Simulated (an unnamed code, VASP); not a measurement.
## H104SN2O52: VASP beside the unnamed code

Wanted: the spread between two codes on one cell, functional and k mesh. Of the first pair: The cell is taken from a series of runs on this material, whose earlier steps may have relaxed, scaled, displaced or heated it; both programs get it as it stands.

Method: plane waves, with VASP 6.6.1 beside it; PBE with D3(BJ), in the unnamed code.

## (1) The structure

The cell holds 159 atoms: 2 N, 104 H, 52 O and 1 S. Cell: a = 10.907 Å, b = 12.041 Å, c = 11.060 Å, α = 91.8°, β = 89.2°, γ = 93.1°.

## (2) the unnamed code: single point, PBE with D3(BJ), pair 1

The unnamed code runs on its default PAW (the set named soft_2) files.

A single point takes one fixed geometry, so differences don't come from the geometry; what else differs is listed under the comparison.

Contents of input.yaml:

```yaml
crystal:
  lattice:
    - [10.9022, -0.31324, 0.07533]
    - [-0.31324, 12.03613, -0.17642]
    - [0.07533, -0.17642, 11.05849]
  atoms:
    - { symbol: "N", position: [0.77955, 0.20224, 0.55969] }
    - { symbol: H, position: [0.85574, 0.2171, 0.50387] }
    - { symbol: H, position: [0.80469, 0.16784, 0.64007] }
    - { symbol: H, position: [0.72013, 0.14275, 0.51707] }
    - { symbol: H, position: [0.73801, 0.27713, 0.57518] }
    - { symbol: "N", position: [0.30164, 0.27781, 0.87702] }
    - { symbol: H, position: [0.32314, 0.36067, 0.90486] }
    - { symbol: H, position: [0.36534, 0.25009, 0.81297] }
    - { symbol: H, position: [0.21522, 0.26878, 0.83769] }
    - { symbol: H, position: [0.30514, 0.23112, 0.95476] }
    - { symbol: O, position: [0.55252, 0.00277, 0.79938] }
    - { symbol: S, position: [0.51537, 0.98228, 0.9292] }
    - { symbol: O, position: [0.59089, 0.05895, 0.00996] }
    - { symbol: O, position: [0.53649, 0.86317, 0.95658] }
    - { symbol: O, position: [0.38212, 0.00085, 0.94603] }
    - { symbol: O, position: [0.78199, 0.82444, 0.00013] }
    - { symbol: H, position: [0.76684, 0.81356, 0.08937] }
    - { symbol: H, position: [0.69947, 0.84125, 0.97245] }
    - { symbol: O, position: [0.64295, 0.27294, 0.89696] }
    - { symbol: H, position: [0.62844, 0.20372, 0.94201] }
    - { symbol: H, position: [0.59346, 0.26143, 0.82364] }
    - { symbol: O, position: [0.65707, 0.49486, 0.00623] }
    - { symbol: H, position: [0.64298, 0.41689, 0.97775] }
    - { symbol: H, position: [0.60261, 0.53831, 0.95789] }
    - { symbol: O, position: [0.08292, 0.20214, 0.75374] }
    - { symbol: H, position: [0.09031, 0.13109, 0.79475] }
    - { symbol: H, position: [0.00616, 0.23547, 0.78245] }
    - { symbol: O, position: [0.86124, 0.15419, 0.15549] }
    - { symbol: H, position: [0.87508, 0.09961, 0.08893] }
    - { symbol: H, position: [0.89937, 0.225, 0.12503] }
    - { symbol: O, position: [0.32147, 0.63429, 0.79206] }
    - { symbol: H, position: [0.28922, 0.69072, 0.84872] }
    - { symbol: H, position: [0.2519, 0.57416, 0.77342] }
    - { symbol: O, position: [0.79872, 0.04615, 0.75328] }
    - { symbol: H, position: [0.84472, 0.0408, 0.8299] }
    - { symbol: H, position: [0.71119, 0.0352, 0.77724] }
    - { symbol: O, position: [0.97778, 0.33848, 0.06467] }
    - { symbol: H, position: [0.99156, 0.41797, 0.09566] }
    - { symbol: H, position: [0.9525, 0.338, 0.97878] }
    - { symbol: O, position: [0.79012, 0.86352, 0.60032] }
    - { symbol: H, position: [0.74164, 0.90175, 0.54026] }
    - { symbol: H, position: [0.80201, 0.92304, 0.66456] }
    - { symbol: O, position: [0.64476, 0.00372, 0.47829] }
    - { symbol: H, position: [0.63155, 0.00156, 0.38983] }
    - { symbol: H, position: [0.56412, 0.97896, 0.51323] }
    - { symbol: O, position: [0.98722, 0.30524, 0.4147] }
    - { symbol: H, position: [0.03251, 0.27136, 0.34623] }
    - { symbol: H, position: [0.93962, 0.36381, 0.37947] }
    - { symbol: O, position: [0.96217, 0.85407, 0.30163] }
[... 2 lines left out ...]
    - { symbol: O, position: [0.93034, 0.53331, 0.77355] }
[... 2 lines left out ...]
    - { symbol: O, position: [0.74747, 0.6434, 0.67443] }
[... 2 lines left out ...]
    - { symbol: O, position: [0.2618, 0.72459, 0.37915] }
[... 2 lines left out ...]
    - { symbol: O, position: [0.31949, 0.16213, 0.09974] }
[... 2 lines left out ...]
    - { symbol: O, position: [0.37363, 0.12793, 0.47171] }
[... 2 lines left out ...]
    - { symbol: O, position: [0.9229, 0.00947, 0.96098] }
[... 2 lines left out ...]
    - { symbol: O, position: [0.16467, 0.476, 0.74656] }
[... 2 lines left out ...]
    - { symbol: O, position: [0.51529, 0.50633, 0.44184] }
[... 2 lines left out ...]
    - { symbol: O, position: [0.56865, 0.65497, 0.84693] }
[... 2 lines left out ...]
    - { symbol: O, position: [0.87093, 0.61919, 0.98745] }
[... 2 lines left out ...]
    - { symbol: O, position: [0.40854, 0.68366, 0.56249] }
[... 2 lines left out ...]
    - { symbol: O, position: [0.19815, 0.93284, 0.6203] }
[... 2 lines left out ...]
    - { symbol: O, position: [0.2962, 0.41154, 0.29305] }
[... 2 lines left out ...]
    - { symbol: O, position: [0.69595, 0.25786, 0.30091] }
[... 44 lines left out ...]
    - { symbol: O, position: [0.69638, 0.43231, 0.56684] }
[... 2 lines left out ...]
    - { symbol: O, position: [0.83401, 0.46524, 0.36518] }
[... 2 lines left out ...]
    - { symbol: O, position: [0.13275, 0.2548, 0.2137] }
[... 2 lines left out ...]
    - { symbol: O, position: [0.37877, 0.48428, 0.97081] }
[... 2 lines left out ...]
    - { symbol: O, position: [0.88831, 0.31918, 0.83417] }
    - { symbol: H, position: [0.89251, 0.39643, 0.8032] }
    - { symbol: H, position: [0.80086, 0.29868, 0.85206] }
    - { symbol: O, position: [0.26991, 0.61049, 0.16746] }
    - { symbol: H, position: [0.2781, 0.65315, 0.24641] }
    - { symbol: H, position: [0.28535, 0.66831, 0.10515] }
    - { symbol: O, position: [0.14733, 0.00031, 0.84734] }
    - { symbol: H, position: [0.22933, 0.99956, 0.8833] }
    - { symbol: H, position: [0.16013, 0.96595, 0.76448] }
    - { symbol: O, position: [0.33926, 0.93944, 0.31541] }
    - { symbol: H, position: [0.31186, 0.86924, 0.35468] }
    - { symbol: H, position: [0.34536, 0.00014, 0.37875] }
kpoints:
  mp_grid: { grid: [1, 1, 1] }
hamiltonian:
  xc: pbe
  dispersion: d3bj
scf:
  occupations: { method: fermi_dirac, width: 0.025 }
output:
  forces: true
  stress: true
  populations: true
  dos:
    method: { smearing: { sigma: 0.1 } }
    de: 0.1
    projected: { site_lists: { H: [H], "N": ["N"], O: [O], S: [S] } }
  eigenvalues: true
  write_density: true
  write_potential: true
  volumetric_format: npy
```

On the command line:

```
$ dft run input.yaml --threads 4 --pin off --max-ram 8192MiB --backend cpu --events-out ev --progress --plain --runs-dir out
```

Numbers of over 12 decimals in the logs are rounded to 6 here.

The log of the run:

```text
Engine: dft, x86_64-unknown-linux-gnu
Pseudopotentials: kind: paw
Pseudopotential: N, paw, valence charge 5, recommended cutoff 420 eV (normal), N.paw
Pseudopotential: H, paw, valence charge 1, recommended cutoff 420 eV (normal), H.paw
Pseudopotential: O, paw, valence charge 6, recommended cutoff 420 eV (normal), O.paw
Pseudopotential: S, paw, valence charge 6, recommended cutoff 420 eV (normal), S.paw
Functional definition: PBE
  parameter kappa = 0.804
  parameter beta = 0.066725
  exchange = pbe_x(kappa = kappa, mu = beta*pi^2/3)
  correlation = pbe_c(beta = beta)
Crystal: 159 atoms, lattice volume = 1449.614 Å³
Basis set: ecut = 420 eV, 28323 PW (Γ), exchange–correlation on 150×162×150 points (8 copies of the dense FFT grid, shifted against one another)
Bands: 375, of which v1, the nominal top of the filled ones, is band 216 counted from 1 (215 counted from 0)
Symmetry: 1 space group operations
Space group: P1 (ITA 1), of the structure as read, at distance tolerance 1.1e-4 Å
k-points: 1
Non-local potential: N, projectors of the file, l = 0: 2, l = 1: 2, l = 2: 1
Non-local potential: H, projectors of the file, l = 0: 2, l = 1: 1
Non-local potential: O, projectors of the file, l = 0: 2, l = 1: 2, l = 2: 1
Non-local potential: S, projectors of the file, l = 0: 2, l = 1: 2, l = 2: 2
PAW form: soft (Blöchl's): semilocal exchange-correlation on the pseudo side does not see the compensation charge
PAW one-centre angular grid: N, 110 points (default); XC on 64 Gauss nodes
PAW one-centre angular grid: H, 110 points (default); XC on 64 Gauss nodes
PAW one-centre angular grid: O, 110 points (default); XC on 64 Gauss nodes
PAW one-centre angular grid: S, 110 points (default); XC on 64 Gauss nodes
Initial density: superposition of atomic densities (neutral atoms: chi_scale 0, normalization atom), corrected by the library's trained network
Initial wavefunctions: pseudopotential atomic-orbital guess
Functional: x = pbe(κ = 0.804, μ = 0.219515), c = pbe(β = 0.066725)
SCF iter   1: F=—  HF=-32863.824333 eV  |F-HF|=—  |Δ(HF+E_count)|=         —  Δρ=2.80e-3  dr2=1.32e-1  ethr=1.77e-3  ⟨swp⟩=5.0  Hψ=1631  notcnv=0  defer=130
preconditioner: auto → Resta (q_TF=auto, 2.230 Å⁻¹)  ε∞=2.2  [insulator: Δε(μ)=4.772 eV  Ē_g=18.347 eV  σ=0.025 eV  W_gap=1.00  n_scr=264 (ndim 8)  ℏωp=20.3 eV  f_vac=0.259  D(μ)=0.00/eV (n_scr^D=0)  ε∞_Penn≈2.2]
SCF iter   2: F=—  HF=-32863.726114 eV  |F-HF|=—  |Δ(HF+E_count)|=   9.82e-2  Δρ=1.38e-3  dr2=2.93e-2  ethr=3.05e-5  ⟨swp⟩=2.0  Hψ=546  notcnv=0  defer=152
SCF iter   3: F=—  HF=-32863.698934 eV  |F-HF|=—  |Δ(HF+E_count)|=   2.72e-2  Δρ=6.54e-4  dr2=7.54e-3  ethr=6.78e-6  ⟨swp⟩=2.0  Hψ=441  notcnv=0  defer=152
SCF iter   4: F=—  HF=-32863.696754 eV  |F-HF|=—  |Δ(HF+E_count)|=   2.18e-3  Δρ=2.14e-4  dr2=7.04e-4  ethr=1.74e-6  ⟨swp⟩=2.0  Hψ=441  notcnv=0  defer=152
SCF iter   5: F=—  HF=-32863.696708 eV  |F-HF|=—  |Δ(HF+E_count)|=   4.52e-5  Δρ=1.13e-4  dr2=1.61e-4  ethr=1.63e-7  ⟨swp⟩=3.0  Hψ=490  notcnv=0  defer=152
SCF iter   6: F=—  HF=-32863.696670 eV  |F-HF|=—  |Δ(HF+E_count)|=   3.83e-5  Δρ=4.28e-5  dr2=2.23e-5  ethr=3.73e-8  ⟨swp⟩=3.0  Hψ=492  notcnv=0  defer=152
SCF iter   7: F=—  HF=-32863.696302 eV  |F-HF|=—  |Δ(HF+E_count)|=   3.68e-4  Δρ=1.22e-5  dr2=1.65e-6  ethr=5.17e-9  ⟨swp⟩=2.0  Hψ=591  notcnv=0  defer=152
SCF iter   8: F=—  HF=-32863.696302 eV  |F-HF|=—  |Δ(HF+E_count)|=   4.08e-7  Δρ=5.88e-6  dr2=4.48e-7  ethr=3.83e-10  ⟨swp⟩=3.0  Hψ=441  notcnv=0  defer=152
SCF iter   9: F=-32863.696302 eV  HF=-32863.696302 eV  |F-HF|=1.30e-8  |Δ(HF+E_count)|=   5.94e-8  Δρ=1.36e-6  dr2=2.65e-8  ethr=2.31e-11  ⟨swp⟩=18.0  Hψ=3608  notcnv=0
SCF 1 converged in 9 iterations: F = -32863.696302 eV  dr2 = 2.65e-8
  greatest PAW one-centre occupation: 0.874 electrons in one spin orbital (limit 2), on the O atom at site 12 (counted from 0), in its partial waves of l = 0
[...]
atom 138  H      0.00059805     0.00124496     0.00342460
  atom 139  O     -0.00452046     0.00369103    -0.00252773
  atom 140  H      0.00485856    -0.00140739     0.00360638
  atom 141  H     -0.00065568    -0.00001707     0.00155336
  atom 142  O      0.00350364    -0.00003481    -0.00506830
  atom 143  H     -0.00364404     0.00161776    -0.00037849
  atom 144  H     -0.00166363     0.00012559     0.00431550
  atom 145  O      0.00239015    -0.00764666     0.00614370
  atom 146  H     -0.00070658    -0.00000236    -0.00319174
  atom 147  H      0.00434152     0.00529237    -0.00207447
  atom 148  O      0.01065336    -0.00176319    -0.00172311
  atom 149  H     -0.00464532    -0.00255519     0.00067671
  atom 150  H     -0.00697282     0.00356241    -0.00134950
  atom 151  O      0.00178925    -0.00194860     0.00297828
  atom 152  H     -0.00115739    -0.00034496    -0.00056478
  atom 153  H      0.00055833     0.00499874    -0.00159089
  atom 154  O     -0.00164854     0.00081457    -0.00131087
  atom 155  H      0.00274626     0.00073033    -0.00038331
  atom 156  H      0.00129199    -0.00210359     0.00169934
  atom 157  O     -0.00087618    -0.00329245     0.00318848
  atom 158  H     -0.00099883     0.00000992    -0.00311927
  atom 159  H      0.00229141     0.00168310    -0.00068267
  max |Σ_I F_I| component: 5.69e-5 eV/Å
--- Stress (GPa, compression-positive) ---
       -0.019349      -0.019134       0.012540
       -0.019134       0.018229       0.006116
        0.012541       0.006116      -0.016339
  P = ⅓ Tr σ = -0.0058 GPa (-0.058 kbar)
--- Band table (eV) ---
  k-point 0: bands = [... 212 lower, -2.0737, -2.0575, -2.0208, -1.9565, 2.9871, 4.3376, 4.4909, 4.6509, ... 155 higher]
--- Löwdin populations: 159 sites ---
  site symbol       q [e]
     0      N      5.5078
     1      H      0.6516
     2      H      0.6566
     3      H      0.6488
     4      H      0.6512
     5      N      5.5383
     6      H      0.6606
     7      H      0.6673
     8      H      0.6614
     9      H      0.6687
    10      O      6.7649
    11      S      3.5563
    12      O      6.7804
    13      O      6.7831
    14      O      6.7890
    15      O      6.6715
    16      H      0.6276
    17      H      0.6167
    18      O      6.6765
    19      H      0.5965
    20      H      0.6007
    21      O      6.6668
    22      H      0.5969
    23      H      0.6040
[...]
151      H      0.6222
   152      H      0.6239
   153      O      6.7032
   154      H      0.6078
   155      H      0.6200
   156      O      6.6704
   157      H      0.6106
   158      H      0.6160
  spilling = 0.011365 (of n_electrons = 432.000000)
```

Wall time 8.9 s (4 threads of AMD EPYC 9R45 (Zen 5), shared host); peak memory 1.9 GiB.

## (3) VASP: single point, PBE with D3(BJ), pair 1

The same cell, functional, mesh and smearing now go to VASP, with its own data sets.

Lines of VASP's logs that name or quote its potential files are left out.

Contents of INCAR:

```
SYSTEM = H104SN2O52
PREC = Accurate
ENCUT = 600
EDIFF = 1E-06
NELM = 120
ISMEAR = -1
SIGMA = 0.025
LREAL = Auto
ALGO = Normal
GGA = PE
IVDW = 12
NBANDS = 336
LORBIT = 11
LWAVE = .FALSE.
LCHARG = .FALSE.
ISIF = 2
LASPH = .TRUE.
GGA_COMPAT = .FALSE.
EFERMI = MIDGAP
NCORE = 4
```

Contents of POSCAR:

```
H104SN2O52
1.0
   10.9022000000     -0.3132400000      0.0753300000
   -0.3132400000     12.0361300000     -0.1764200000
    0.0753300000     -0.1764200000     11.0584900000
N H O S
2 104 52 1
Direct
    0.7795500000      0.2022400000      0.5596900000
    0.3016400000      0.2778100000      0.8770200000
    0.8557400000      0.2171000000      0.5038700000
    0.8046900000      0.1678400000      0.6400700000
    0.7201300000      0.1427500000      0.5170700000
    0.7380100000      0.2771300000      0.5751800000
    0.3231400000      0.3606700000      0.9048600000
    0.3653400000      0.2500900000      0.8129700000
    0.2152200000      0.2687800000      0.8376900000
    0.3051400000      0.2311200000      0.9547600000
    0.7668400000      0.8135600000      0.0893700000
    0.6994700000      0.8412500000      0.9724500000
    0.6284400000      0.2037200000      0.9420100000
    0.5934600000      0.2614300000      0.8236400000
    0.6429800000      0.4168900000      0.9777500000
    0.6026100000      0.5383100000      0.9578900000
    0.0903100000      0.1310900000      0.7947500000
    0.0061600000      0.2354700000      0.7824500000
    0.8750800000      0.0996100000      0.0889300000
    0.8993700000      0.2250000000      0.1250300000
    0.2892200000      0.6907200000      0.8487200000
    0.2519000000      0.5741600000      0.7734200000
    0.8447200000      0.0408000000      0.8299000000
    0.7111900000      0.0352000000      0.7772400000
    0.9915600000      0.4179700000      0.0956600000
    0.9525000000      0.3380000000      0.9787800000
    0.7416400000      0.9017500000      0.5402600000
    0.8020100000      0.9230400000      0.6645600000
    0.6315500000      0.0015600000      0.3898300000
    0.5641200000      0.9789600000      0.5132300000
[... 123 atom lines left out ...]
    0.3787700000      0.4842800000      0.9708100000
    0.8883100000      0.3191800000      0.8341700000
    0.2699100000      0.6104900000      0.1674600000
    0.1473300000      0.0003100000      0.8473400000
    0.3392600000      0.9394400000      0.3154100000
    0.5153700000      0.9822800000      0.9292000000
```

Contents of KPOINTS:

```
Automatic mesh
0
Gamma
1 1 1
0 0 0
```

PAW data sets: N, H, O and S (PBE family, release 64).

On the command line:

```
$ mpirun -np 16 vasp_gam
```

The log of the run:

```text
[banner, memory and clock lines left out]
running   16 mpi-ranks, on    1 nodes
[...]
LDA part: xc-table for (Slater+PW92), standard interpolation
 POSCAR, INCAR and KPOINTS ok, starting setup
[...]
entering main loop
       N       E                     dE             d eps       ncg     rms          rms(c)
DAV:   1     0.360482857607E+04    0.36048E+04   -0.25927E+05   696   0.136E+03
DAV:   2    -0.494941405203E+03   -0.40998E+04   -0.38849E+04   808   0.322E+02
DAV:   3    -0.857539569143E+03   -0.36260E+03   -0.35982E+03   832   0.974E+01
DAV:   4    -0.863385711848E+03   -0.58461E+01   -0.58262E+01   848   0.136E+01
[...]
DAV:  18    -0.790249231804E+03    0.24194E-05   -0.54106E-06   824   0.542E-03    0.541E-03
DAV:  19    -0.790249230655E+03    0.11489E-05   -0.12256E-06   552   0.394E-03    0.234E-03
DAV:  20    -0.790249230542E+03    0.11301E-06   -0.76134E-07   624   0.216E-03
   1 F= -.79653769E+03 E0= -.79653769E+03  d E =0.000000E+00
```

From OUTCAR (step 3):

```text
  FREE ENERGIE OF THE ION-ELECTRON SYSTEM (eV)
  ---------------------------------------------------
  free  energy   TOTEN  =      -796.5376892945 eV

  energy  without entropy=     -796.5376892945  energy(sigma->0) =     -796.53768929
```

The run ends at a pressure of -0.19 GPa, with forces up to 0.19 eV/Å.

## (4) Comparison

Known differences besides the potentials themselves: the cutoff is 420 eV in the unnamed code and 600 eV in VASP (PREC = Accurate, projectors in real space). Total energies have different zeros and are not compared.

The two programs side by side:

```tsv
quantity	unnamed code	VASP	difference
pressure (GPa)	-0.01	-0.19	+0.18
gap on the k mesh (eV)	4.944	4.975	-0.031
```

Forces on 7 of the 159 atoms, those with the largest forces and the largest differences (eV/Å; atoms numbered as in POSCAR):

```tsv
atom	unnamed code x, y, z	VASP x, y, z
H44	0.000, 0.004, -0.002	-0.102, -0.003, 0.038
H51	0.001, -0.002, 0.006	-0.087, -0.052, -0.041
H84	0.004, 0.000, 0.000	-0.052, 0.078, -0.062
O107	-0.007, 0.000, 0.007	-0.054, -0.029, 0.167
O108	-0.002, -0.001, -0.001	-0.104, -0.115, -0.115
O109	-0.002, -0.004, 0.000	-0.029, 0.152, -0.043
O110	-0.006, 0.002, 0.002	0.185, -0.034, -0.022
```

The forces differ by 50 meV/Å r.m.s., where the r.m.s. force is 0.004 eV/Å in the unnamed code and 0.050 eV/Å in VASP: the atoms lie near their places of rest in the unnamed code, so a percentage would say little (all taken over all components). A gap on the mesh is an upper bound, since the band edges may lie between its points.

## (5) VASP: single point, PBE with D3(BJ), pair 2

With cell and atoms fixed, the geometry can't cause a difference; cores, projectors, grids and the points listed under the comparison can. The cell compared in this pair holds 1528.45 Å³, against 1449.61 Å³ for the pair before.

INCAR is that of step 3.

Contents of POSCAR:

```
H104SN2O52
1.0
   11.5190700000      0.0000000000      0.0000000000
    0.0000000000     11.5190700000      0.0000000000
    0.0000000000      0.0000000000     11.5190700000
N H O S
2 104 52 1
Direct
    0.7572000000      0.1794100000      0.5393500000
    0.2748900000      0.2769700000      0.9455200000
    0.8370000000      0.1635000000      0.4995000000
    0.7793600000      0.1938900000      0.6237200000
    0.7124000000      0.1044100000      0.5328900000
    0.7129300000      0.2484700000      0.4992300000
    0.2805900000      0.3564600000      0.9092700000
    0.3190200000      0.2210800000      0.8936100000
    0.1879500000      0.2500700000      0.9580400000
    0.3133800000      0.2775000000      0.0278200000
    0.7657200000      0.8341800000      0.0875200000
    0.6768500000      0.8332400000      0.9770800000
    0.6052700000      0.1719500000      0.9535800000
    0.5384200000      0.2502600000      0.8561400000
    0.6809400000      0.4013100000      0.9606000000
    0.5924100000      0.5089800000      0.9348300000
    0.9763900000      0.1111600000      0.7752300000
    0.0065900000      0.2300900000      0.7042300000
    0.8247500000      0.0782600000      0.1236800000
    0.9460300000      0.1455500000      0.0943600000
    0.2478100000      0.7463900000      0.7952900000
    0.2500400000      0.6105200000      0.7549000000
    0.8138300000      0.0089700000      0.7875600000
    0.6743800000      0.0247300000      0.7675400000
    0.0335600000      0.3401900000      0.0292000000
    0.9741700000      0.2471900000      0.9402100000
    0.7020400000      0.8653100000      0.5133200000
    0.7401000000      0.8810600000      0.6489600000
    0.5778700000      0.0092800000      0.3836400000
    0.5269100000      0.0075000000      0.5159100000
[... 123 atom lines left out ...]
    0.3684200000      0.5052200000      0.9737000000
    0.8351800000      0.2908300000      0.7694600000
    0.2378700000      0.6413400000      0.1614700000
    0.1829500000      0.0321700000      0.9517400000
    0.3581000000      0.9393200000      0.3204700000
    0.5180000000      0.9703300000      0.9346500000
```

KPOINTS is that of step 3.

On the command line:

```
$ mpirun -np 16 vasp_gam
```

The log of the run:

```text
[... set-up lines as in an earlier step ...]
 entering main loop
       N       E                     dE             d eps       ncg     rms          rms(c)
DAV:   1     0.366319286908E+04    0.36632E+04   -0.25619E+05   696   0.135E+03
DAV:   2    -0.461256911497E+03   -0.41244E+04   -0.38883E+04   824   0.319E+02
DAV:   3    -0.850652129695E+03   -0.38940E+03   -0.38626E+03   816   0.100E+02
DAV:   4    -0.857107446002E+03   -0.64553E+01   -0.64329E+01   824   0.141E+01
[...]
DAV:  18    -0.779809599063E+03    0.32876E-05   -0.97503E-06   792   0.842E-03    0.491E-03
DAV:  19    -0.779809597243E+03    0.18202E-05   -0.21285E-06   608   0.522E-03    0.249E-03
DAV:  20    -0.779809596729E+03    0.51365E-06   -0.78946E-07   584   0.328E-03
   1 F= -.78584759E+03 E0= -.78584759E+03  d E =0.000000E+00
```

From OUTCAR (step 5):

```text
  FREE ENERGIE OF THE ION-ELECTRON SYSTEM (eV)
  ---------------------------------------------------
  free  energy   TOTEN  =      -785.8475896669 eV

  energy  without entropy=     -785.8475896669  energy(sigma->0) =     -785.84758967
```

The run ends at a pressure of -1.44 GPa, with forces up to 5.4 eV/Å.

(Continued in part 2 of 2.)

[Lines on the potential files, build, host, timing and source positions are cut from VASP's logs without a mark.]

[Logs are printed without paths, hosts, clocks, repeated set-up lines and the standing remarks that a program may print on its own settings, such as how far it seeks lower states.]

[Hosts, paths, dates, database ids (printed as entryN), source tags and the programs' standing remarks are cut or masked in the printed files.]

[VASP runs that did not converge can be left out without a line of their own.]
